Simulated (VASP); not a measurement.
OSZICAR of a VASP run on Ta:

File OSZICAR:
```
       N       E                     dE             d eps       ncg     rms          rms(c)
DAV:   1     0.724077552566E+04    0.72408E+04   -0.33134E+05  3408   0.146E+03
DAV:   2    -0.358781698709E+03   -0.75996E+04   -0.73753E+04  3456   0.489E+02
DAV:   3    -0.826213146667E+03   -0.46743E+03   -0.43391E+03  4168   0.103E+02
DAV:   4    -0.849208997930E+03   -0.22996E+02   -0.21507E+02  3928   0.181E+01
DAV:   5    -0.850229073364E+03   -0.10201E+01   -0.10121E+01  4272   0.318E+00    0.116E+02
DAV:   6    -0.828108306438E+03    0.22121E+02   -0.24543E+01  3752   0.979E+00    0.568E+01
DAV:   7    -0.821388028189E+03    0.67203E+01   -0.19817E+01  3752   0.838E+00    0.261E+00
DAV:   8    -0.821271420070E+03    0.11661E+00   -0.48336E-01  3960   0.139E+00    0.520E-01
DAV:   9    -0.821271491936E+03   -0.71866E-04   -0.14631E-02  4120   0.176E-01    0.249E-01
DAV:  10    -0.821271452906E+03    0.39030E-04   -0.74729E-04  4032   0.520E-02    0.502E-02
DAV:  11    -0.821271457396E+03   -0.44906E-05   -0.28108E-05  4088   0.837E-03    0.473E-03
DAV:  12    -0.821271457480E+03   -0.83746E-07   -0.16440E-06  3544   0.186E-03    0.479E-03
DAV:  13    -0.821271457375E+03    0.10531E-06   -0.42961E-07  2872   0.130E-03    0.214E-04
DAV:  14    -0.821271457373E+03    0.21828E-08   -0.10189E-08  2128   0.189E-04
   1 F= -.82127146E+03 E0= -.82127324E+03  d E =0.533348E-02
 Found     1 degrees of freedom:
       N       E                     dE             d eps       ncg     rms          rms(c)
DAV:   1    -0.821265112185E+03    0.63452E-02   -0.95155E-01  5232   0.191E+00    0.166E-01
DAV:   2    -0.821270284519E+03   -0.51723E-02   -0.57846E-02  5320   0.465E-01    0.859E-02
DAV:   3    -0.821270261737E+03    0.22782E-04   -0.20155E-03  6288   0.122E-01    0.694E-02
DAV:   4    -0.821270201208E+03    0.60529E-04   -0.25779E-04  5752   0.474E-02    0.346E-02
DAV:   5    -0.821270199054E+03    0.21539E-05   -0.94790E-05  6000   0.224E-02    0.167E-02
DAV:   6    -0.821270195938E+03    0.31161E-05   -0.24043E-05  5952   0.143E-02    0.873E-03
DAV:   7    -0.821270195649E+03    0.28848E-06   -0.40766E-06  6080   0.512E-03    0.385E-03
DAV:   8    -0.821270195449E+03    0.20092E-06   -0.13764E-06  6072   0.334E-03    0.131E-03
DAV:   9    -0.821270195431E+03    0.17259E-07   -0.20333E-07  3632   0.134E-03
   2 F= -.82127020E+03 E0= -.82127199E+03  d E =0.539676E-02
       N       E                     dE             d eps       ncg     rms          rms(c)
DAV:   1    -0.821254662758E+03    0.15533E-01   -0.29628E+00  5100   0.301E+00    0.315E-01
DAV:   2    -0.821270636475E+03   -0.15974E-01   -0.18024E-01  5262   0.829E-01    0.166E-01
DAV:   3    -0.821270405887E+03    0.23059E-03   -0.70804E-03  6234   0.238E-01    0.134E-01
DAV:   4    -0.821270221419E+03    0.18447E-03   -0.98854E-04  5760   0.922E-02    0.650E-02
DAV:   5    -0.821270205915E+03    0.15504E-04   -0.30930E-04  6000   0.461E-02    0.305E-02
DAV:   6    -0.821270196908E+03    0.90071E-05   -0.72832E-05  5928   0.242E-02    0.154E-02
DAV:   7    -0.821270196017E+03    0.89065E-06   -0.13978E-05  6104   0.970E-03    0.708E-03
DAV:   8    -0.821270195519E+03    0.49795E-06   -0.41709E-06  6104   0.596E-03    0.271E-03
DAV:   9    -0.821270195473E+03    0.46595E-07   -0.91083E-07  5056   0.290E-03
   3 F= -.82127020E+03 E0= -.82127199E+03  d E =0.539685E-02
```

### Question
Which electronic solver shows in the log?

### Answer
It is blocked Davidson (ALGO = Normal, or the opening steps of other solvers). The INCAR had ALGO = Normal.

### Question
Can the final energy be trusted as converged?

### Answer
Yes, as an electronic energy: the last change in each of the three steps is below EDIFF. The run had EDIFF = 1E-7, NELM = 100 (LDA (Ceperley-Alder, Perdew-Zunger), plane waves, VASP's LDA PAW potentials (set 64)).

The cell is a 64-atom supercell of bcc Ta. This is a phonon run by finite displacements, not a relaxation: step 1 is the undisplaced crystal, and steps 2 and 3 have one atom displaced. The final energy is thus not that of the perfect crystal.
